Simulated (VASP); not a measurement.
# ZrTiGe2 with RPBE + D3: from relaxation to properties, part 4 of 5

Aim: relax ZrTiGe2, then compute properties on the relaxed cell. The cell is invented: it takes the structure of a Materials Project entry for ZrTiC2 (space group 166 there), with some of its atoms replaced by other elements, volume scaled by an estimate. It may not be a known or stable phase.

VASP 6.6.1, plane waves and PAW; the level of theory is named at each step.

So far. Step 4 (Single point with fields (RPBE + D3)): In this run the pressure is -0.05 GPa, small enough to go on. Step 5 (Bands along the symmetry lines (RPBE + D3)): There is no gap at this level. The relaxed cell has a = 3.838, c = 17.714 Å (conventional setting).

## (6) Density of states (RPBE + D3)

Level of this step: RPBE with D3; plane waves and PAW (Zr_sv, Ge_d, Ti_sv); invented cell (VASP).

A density of states needs more k-points than a total energy; ISMEAR = -5 takes tetrahedra, and LORBIT projects the states on the PAW spheres. The mesh is finer than in the run before.

Input file INCAR:

```
SYSTEM = ZrTiGe2
PREC = Accurate
ENCUT = 410
EDIFF = 1E-06
NELM = 100
ISMEAR = -5
SIGMA = 0.05
LREAL = .FALSE.
ALGO = Normal
GGA = RP
IVDW = 11
NBANDS = 40
LORBIT = 11
LWAVE = .FALSE.
LCHARG = .FALSE.
KPAR = 2
NEDOS = 2001
```

Input file POSCAR:

```
ZrTiGe2
1.0
    1.9187872155      1.1078125613      5.9046388265
   -1.9187872155      1.1078125613      5.9046388265
    0.0000000000     -2.2156240278      5.9046388233
Zr Ge Ti
1 2 1
Direct
    0.0000000000      0.0000000000      0.0000000000
    0.2439297209      0.2439297209      0.2439297209
    0.7560702791      0.7560702791      0.7560702791
    0.5000000000      0.5000000000      0.5000000000
```

Input file KPOINTS:

```
Automatic mesh
0
Gamma
9 9 9
0 0 0
```

PAW data sets: Zr_sv, Ge_d and Ti_sv (PBE family, release 64).

Launch:

```sh
$ mpirun -np 2 vasp_std
```

Output:

```text
[... set-up lines as in an earlier step ...]
 entering main loop
       N       E                     dE             d eps       ncg     rms          rms(c)
DAV:   1     0.548979034932E+03    0.54898E+03   -0.21667E+04  8992   0.268E+03
DAV:   2     0.602767088493E+02   -0.48870E+03   -0.46472E+03  6984   0.711E+02
DAV:   3    -0.231331283973E+02   -0.83410E+02   -0.81888E+02  8776   0.174E+02
DAV:   4    -0.292826928691E+02   -0.61496E+01   -0.60739E+01  9520   0.477E+01
DAV:   5    -0.295144578862E+02   -0.23177E+00   -0.23177E+00  8904   0.861E+00    0.174E+01
DAV:   6    -0.271868416936E+02    0.23276E+01   -0.12812E+01  7736   0.362E+01    0.979E+00
DAV:   7    -0.267239465889E+02    0.46290E+00   -0.18526E+01  7720   0.194E+01    0.622E+00
DAV:   8    -0.261539764847E+02    0.56997E+00   -0.12199E+00  7984   0.632E+00    0.230E+00
DAV:   9    -0.261366545579E+02    0.17322E-01   -0.26192E-01  8840   0.256E+00    0.935E-01
DAV:  10    -0.261354806964E+02    0.11739E-02   -0.45504E-02  8576   0.134E+00    0.198E-01
DAV:  11    -0.261358850664E+02   -0.40437E-03   -0.17922E-03  9176   0.295E-01    0.125E-01
DAV:  12    -0.261357625810E+02    0.12249E-03   -0.44870E-04  8136   0.133E-01    0.264E-02
DAV:  13    -0.261357652261E+02   -0.26451E-05   -0.37973E-05  8328   0.333E-02    0.721E-03
DAV:  14    -0.261357631753E+02    0.20508E-05   -0.25333E-06  6808   0.138E-02    0.250E-03
DAV:  15    -0.261357627442E+02    0.43112E-06   -0.90370E-07  4816   0.561E-03
   1 F= -.28170997E+02 E0= -.28170997E+02  d E =0.000000E+00
 -----------------------------------------------------------------------------
|                                                                             |
|           W    W    AA    RRRRR   N    N  II  N    N   GGGG   !!!           |
|           W    W   A  A   R    R  NN   N  II  NN   N  G    G  !!!           |
|           W    W  A    A  R    R  N N  N  II  N N  N  G       !!!           |
|           W WW W  AAAAAA  RRRRR   N  N N  II  N  N N  G  GGG   !            |
|           WW  WW  A    A  R   R   N   NN  II  N   NN  G    G                |
|           W    W  A    A  R    R  N    N  II  N    N   GGGG   !!!           |
|                                                                             |
|     Tetrahedron method does not include variations of the Fermi             |
|     occupations, so forces and stress will be inaccurate. We suggest        |
|     using a different smearing scheme ISMEAR = 1 or 2 for metals in         |
|     relaxations.                                                            |
|                                                                             |
 -----------------------------------------------------------------------------
```

Run time: 2.4 min. Hardware: 2 MPI ranks of Intel Xeon 6975P-C (Granite Rapids), shared host; peak memory 0.72 GiB; 4.8 min of CPU time.

OUTCAR, selected parts (step 6):

```text
   k-points           NKPTS =     85   k-points in BZ     NKDIM =     85   number of bands    NBANDS=     40

   NELECT =      52.0000    total number of electrons

 E-fermi :   8.1108

 k-point     1 :       0.0000    0.0000    0.0000
  band No.  band energies     occupation
    ...
     21       3.1628      2.00000
     22       5.7883      2.00000
     23       5.7883      2.00000
     24       8.0199      2.00000
     25       8.0199      2.00000
     26       8.4595     -0.51582
     27       8.7699      0.00000
     28       8.7699      0.00000
     29      10.0807      0.00000
     30      10.0807      0.00000
    ...

 Edisp (eV)   -2.03523

  Total      -0.14418    -0.14418     0.33936     0.00000     0.00000     0.00000
  in kB      -3.06753    -3.06753     7.22002     0.00000     0.00000     0.00000
  external pressure =        0.36 kB  Pullay stress =        0.00 kB

 POSITION                                       TOTAL-FORCE (eV/Angst)
 -----------------------------------------------------------------------------------
      0.00000      0.00000      0.00000         0.000000      0.000000     -0.000000
      0.00000      0.00000      4.32095         0.000000      0.000000      0.026610
      0.00000      0.00000     13.39297         0.000000     -0.000000     -0.026610
      0.00000      0.00000      8.85696        -0.000000      0.000000      0.000000
 -----------------------------------------------------------------------------------
    total drift:                               -0.000000     -0.000000      0.000000

  FREE ENERGIE OF THE ION-ELECTRON SYSTEM (eV)
  ---------------------------------------------------
  free  energy   TOTEN  =       -28.1709968912 eV

  energy  without entropy=      -28.1709968912  energy(sigma->0) =      -28.17099689

[... 6 parts as in an earlier step ...]

[... 10 further parts left out ...]
```

With tetrahedra the forces and stress of a metal are not exact derivatives of the energy.

Numbers from this step:

```yaml
scf_cycles: 15
irreducible_k_points: 85
free_energy_toten: -28.17 eV
fermi_energy: 8.111 eV
pressure: 0.03617 GPa
dos_at_the_fermi_level: 0.6012 states/eV/cell
```

The density of states has structure finer than the step of the table below, so its rows give means over 0.5 eV, whole bins alone (the curve runs from -12.0 to 2.72 eV). Peaks (eV: height): total -8.00: 7.74, -1.74: 6.06, 1.33: 13.0, 2.05: 6.89; Ti d -1.52: 1.37, 1.33: 8.71, 2.05: 2.20; Zr d -1.52: 0.968, 1.15: 1.59, 2.05: 2.78, 2.42: 1.46; Ge p -3.28: 1.00, -1.93: 1.13, -1.74: 1.40, -1.52: 1.29; Ge s -8.00: 4.58.

States under -12.0 eV and over 2.7 eV are left out. Density of states against energy, zero at the Fermi level; means over each step; values in states/eV/cell:

```
energy (eV)   total     Ti d     Zr d     Ge p     Ge s     Ti s     Zr s
      -11.0       0        0        0        0        0        0        0
      -10.5   0.136   4.9e-5        0   5.2e-4   0.0628  0.00589  0.00491
      -10.0   0.459   4.4e-4   7.2e-4  0.00381    0.216   0.0187   0.0133
       -9.5   0.707  0.00159  0.00446  0.00771    0.345   0.0257   0.0139
       -9.0    1.08  0.00603   0.0165   0.0118    0.554   0.0238   0.0198
       -8.5    2.17   0.0332   0.0640   0.0156     1.20   0.0193   0.0281
       -8.0    3.35    0.103   0.0960   0.0106     1.96  0.00929   0.0159
       -7.5  0.0702   7.8e-4  0.00110   1.9e-4   0.0422   6.5e-5   1.4e-4
       -7.0       0        0        0        0        0        0        0
       -6.5       0        0        0        0        0        0        0
       -6.0       0        0        0        0        0        0        0
       -5.5       0        0        0        0        0        0        0
       -5.0   0.109  0.00495  0.00617   0.0250  0.00154  0.00519  0.00534
       -4.5   0.742   0.0376   0.0444    0.171   0.0133   0.0301   0.0329
       -4.0    1.85    0.107    0.134    0.435   0.0409   0.0641   0.0649
       -3.5    3.06    0.165    0.240    0.767   0.0699   0.0679   0.0551
       -3.0    1.77    0.141    0.150    0.430   0.0355   0.0194   0.0168
       -2.5    3.29    0.377    0.428    0.740   0.0275   0.0169   0.0135
       -2.0    4.41    0.816    0.692    0.973   0.0166  0.00986   0.0129
       -1.5    4.70     1.08    0.778     1.04   0.0181  0.00903   0.0166
       -1.0    2.55    0.617    0.415    0.546  0.00823  0.00489  0.00595
       -0.5    1.40    0.349    0.228    0.279  0.00301  0.00184  0.00177
        0.0   0.973    0.341    0.167    0.113  0.00222  0.00159   9.4e-4
        0.5    2.82     1.21    0.420    0.253  0.00989   0.0155  0.00681
        1.0    4.49     2.45    0.752    0.177   0.0137   0.0180   0.0121
        1.5    4.98     2.83    0.867    0.171   0.0186   0.0426   0.0139
        2.0    4.04     1.57     1.36    0.172   0.0488   0.0244   0.0333
```

The finer mesh and the other smearing move the Fermi level by +0.03 eV from the 6×6×6 run, a small shift, which tests the Fermi level alone. Of the states within 0.3 eV of the Fermi level, the largest shares in the PAW spheres are Ti d 35 %, Zr d 17 % and Ge p 12 %. The rest lies in smaller channels or between the spheres.

## (7) Bands along the symmetry lines (r2SCAN)

This step: r2SCAN; plane waves and PAW (Zr_sv, Ge_d, Ti_sv); invented cell (VASP 6.6.1).

Levels along the symmetry lines show where the bands peak and cross; KPOINTS_OPT computes them in the converged potential. r2SCAN adds the kinetic-energy density, costs more than a GGA and is run with LASPH.

Input file INCAR:

```
SYSTEM = ZrTiGe2
PREC = Accurate
ENCUT = 410
EDIFF = 1E-06
NELM = 100
ISMEAR = -1
SIGMA = 0.05
LREAL = .FALSE.
ALGO = Normal
METAGGA = R2SCAN
LASPH = .TRUE.
NBANDS = 40
LORBIT = 11
LWAVE = .FALSE.
LCHARG = .FALSE.
KPAR = 2
```

POSCAR is that of step 6.

Input file KPOINTS:

```
Automatic mesh
0
Gamma
6 6 6
0 0 0
```

Input file KPOINTS_OPT:

```
Line mode
16
Line-mode
Reciprocal
  0.00000000   0.00000000   0.00000000 GAMMA
  0.50000000   0.00000000   0.00000000 L

  0.50000000   0.00000000   0.00000000 L
  0.50000000   0.19013349  -0.19013349 B1

  0.80986651   0.50000000   0.19013349 B
  0.50000000   0.50000000   0.50000000 Z

  0.50000000   0.50000000   0.50000000 Z
  0.00000000   0.00000000   0.00000000 GAMMA

  0.00000000   0.00000000   0.00000000 GAMMA
  0.34506675   0.00000000  -0.34506675 X

  0.65493325   0.34506675   0.00000000 Q
  0.50000000   0.50000000   0.00000000 F

  0.50000000   0.50000000   0.00000000 F
  0.65493325   0.65493325   0.19013349 P1

  0.65493325   0.65493325   0.19013349 P1
  0.50000000   0.50000000   0.50000000 Z

  0.50000000   0.00000000   0.00000000 L
  0.80986651   0.34506675   0.34506675 P
```

Launch:

```sh
$ mpirun -np 2 vasp_std
```

Output:

```text
[banner, memory and clock lines left out]
running    2 mpi-ranks, on    1 nodes
 distrk:  each k-point on    1 cores,    2 groups
 distr:  one band on    1 cores,    1 groups

 POSCAR found type information on POSCAR ZrGeTi
 POSCAR found :  3 types and       4 ions
 [... a notice as in an earlier step ...]

 LDA part: xc-table for (None), standard interpolation
 POSCAR, INCAR and KPOINTS ok, starting setup
 FFT: planning ... GRIDC
 FFT: planning ... GRID_SOFT
 FFT: planning ... GRID
 WAVECAR not read
 entering main loop
       N       E                     dE             d eps       ncg     rms          rms(c)
DAV:   1     0.513561904748E+03    0.51356E+03   -0.21989E+04  3368   0.272E+03
DAV:   2     0.143827797673E+02   -0.49918E+03   -0.47442E+03  2624   0.730E+02
DAV:   3    -0.736063981063E+02   -0.87989E+02   -0.86326E+02  3352   0.181E+02
DAV:   4    -0.806935565765E+02   -0.70872E+01   -0.69592E+01  3760   0.511E+01
DAV:   5    -0.809228219849E+02   -0.22927E+00   -0.22923E+00  3344   0.890E+00    0.196E+01
DAV:   6    -0.669692019794E+02    0.13954E+02   -0.16115E+01  3368   0.415E+01    0.879E+00
DAV:   7    -0.666221914208E+02    0.34701E+00   -0.15373E+01  3048   0.186E+01    0.541E+00
DAV:   8    -0.661762604447E+02    0.44593E+00   -0.12394E+00  3608   0.535E+00    0.164E+00
DAV:   9    -0.662043483924E+02   -0.28088E-01   -0.13654E-01  3056   0.199E+00    0.870E-01
DAV:  10    -0.662156990137E+02   -0.11351E-01   -0.21588E-02  3568   0.129E+00    0.265E-01
DAV:  11    -0.662169793716E+02   -0.12804E-02   -0.26221E-03  3472   0.332E-01    0.856E-02
DAV:  12    -0.662169708926E+02    0.84790E-05   -0.39014E-04  3496   0.154E-01    0.414E-02
DAV:  13    -0.662169715559E+02   -0.66323E-06   -0.50898E-05  3192   0.508E-02    0.772E-03
DAV:  14    -0.662169671430E+02    0.44128E-05   -0.54911E-06  2984   0.197E-02    0.408E-03
DAV:  15    -0.662169671861E+02   -0.43115E-07   -0.46338E-07  1864   0.529E-03
   1 F= -.66216967E+02 E0= -.66213099E+02  d E =-.773580E-02
 Start KPOINTS_OPT (optional k-point list driver)
k-point batch [1-32\144]
       N       E                     dE             ncg
DAV:   1    -0.468680133773E+04   -0.42126E+05     3376
DAV:   2    -0.207473770315E+05   -0.16061E+05     2560
DAV:   3    -0.234902233306E+05   -0.27428E+04     3368
DAV:   4    -0.236893194292E+05   -0.19910E+03     3656
DAV:   5    -0.236976548707E+05   -0.83354E+01     3416
DAV:   6    -0.236977809516E+05   -0.12608E+00     3456
DAV:   7    -0.236977869228E+05   -0.59712E-02     3536
DAV:   8    -0.236977869904E+05   -0.67610E-04     3456
DAV:   9    -0.236977869918E+05   -0.13686E-05     2040
DAV:  10    -0.236977869920E+05   -0.23584E-06     1984
[...]
k-point batch [129-144\144]
       N       E                     dE             ncg
DAV:   1     0.130292648505E+05   -0.26238E+05     1688
DAV:   2     0.492742311808E+04   -0.81018E+04     1288
DAV:   3     0.355322038976E+04   -0.13742E+04     1728
DAV:   4     0.345744241383E+04   -0.95778E+02     1784
DAV:   5     0.345316565511E+04   -0.42768E+01     1680
DAV:   6     0.345310274661E+04   -0.62909E-01     1704
DAV:   7     0.345309931714E+04   -0.34295E-02     1736
DAV:   8     0.345309928708E+04   -0.30063E-04     1720
DAV:   9     0.345309928631E+04   -0.77170E-06      960
```

It took 11 min on 2 MPI ranks; peak memory 0.65 GiB; 22 min of CPU time.

OUTCAR, selected parts (step 7):

```text
   NELECT =      52.0000    total number of electrons

 E-fermi :   8.0354

 k-point     1 :       0.0000    0.0000    0.0000
  band No.  band energies     occupation
    ...
     21       2.8106      2.00000
     22       5.4700      2.00000
     23       5.4700      2.00000
     24       8.0420      0.93447
     25       8.0420      0.93446
     26       8.5145      0.00014
     27       8.6340      0.00001
     28       8.6340      0.00001
     29      10.1786      0.00000
     30      10.1786      0.00000
    ...

  Total       -0.2351536     -0.2351536      0.1964091     -0.0000000      0.0000000      0.0000000
  in kB       -5.0029329     -5.0029318      4.1786366     -0.0000000      0.0000003      0.0000000
  external PRESSURE =      -1.9424094 kB  Pullay stress =       0.0000000 kB

 POSITION                                       TOTAL-FORCE (eV/Angst)
 -----------------------------------------------------------------------------------
      0.00000      0.00000      0.00000         0.000000      0.000000     -0.000000
      0.00000      0.00000      4.32095         0.000000      0.000000      0.006539
      0.00000      0.00000     13.39297         0.000000     -0.000000     -0.006539
      0.00000      0.00000      8.85696        -0.000000      0.000000      0.000000
 -----------------------------------------------------------------------------------
    total drift:                               -0.000000     -0.000000      0.000000

  FREE ENERGIE OF THE ION-ELECTRON SYSTEM (eV)
  ---------------------------------------------------
  free  energy   TOTEN  =       -66.2169671861 eV

  energy  without entropy=      -66.2092313827  energy(sigma->0) =      -66.21309928

[... 8 parts as in an earlier step ...]

[... 9 further parts left out ...]
```

Numbers from this step:

* irreducible k-points: 32
* free energy (TOTEN): -66.2170 eV
* energy at zero smearing: -66.2131 eV
* Fermi energy: 8.035 eV
* pressure: -0.1942 GPa

(Continued in part 5 of 5.)

[Lines on the potential files, build, host, timing and source positions are cut from VASP's logs without a mark.]

[Logs are printed without paths, hosts, clocks, repeated set-up lines and the standing remarks that a program may print on its own settings, such as how far it seeks lower states.]

[Hosts, paths, dates, database ids (printed as entryN), source tags and the programs' standing remarks are cut or masked in the printed files.]

[A measured line is paired with the nearest computed mode of its activity, which favours agreement.]

[In band tables of VASP the shares of atoms and orbitals are scaled to a sum of 1 inside the atoms' spheres.]
